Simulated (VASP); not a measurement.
Here is the system:

```
Co
1.0
    1.26212    -2.12885     0.00000
    1.26212     2.12885     0.00000
    0.00000     0.00000     4.15811
Co
2
Direct
  0.33333   0.66667   0.25000
  0.67713   0.34380   0.75000
```
Starting moments (μB, in the order of the record's atoms Co Co): 1.8 1.8.

Level of theory: PBE GGA, VASP's PBE PAW potentials (set 64) (plane waves; VASP). Settings: 400 eV cut-off, 15×15×8 Γ-centred mesh, first-order Methfessel-Paxton smearing of 0.10 eV, potentials Co.

**Question.** Estimate the cell moment, energy per atom (σ→0), pressure, largest force, band gap (on the k-mesh) with the smallest direct gap where there is one.

**Answer.** 
| Item | Value |
|---|---|
| band gap (on the k-mesh) | none (metal, semimetal or under 0.01 eV) |
| cell moment | 3.31 μB |
| energy per atom (σ→0) | -7.022 eV/atom |
| pressure | -61.4 kbar |
| largest force | 0.074 eV/Å |

**Question.** Give the moment on each site (PAW-sphere projection).

**Answer.** 
```csv
site,moment (μB)
Co1,1.68
Co2,1.68
```

The absolute energy has meaning only against runs of the same code, potentials and settings.

The compound is Co in the hcp structure. The cell was not relaxed at this level, atoms are displaced from their ideal sites.
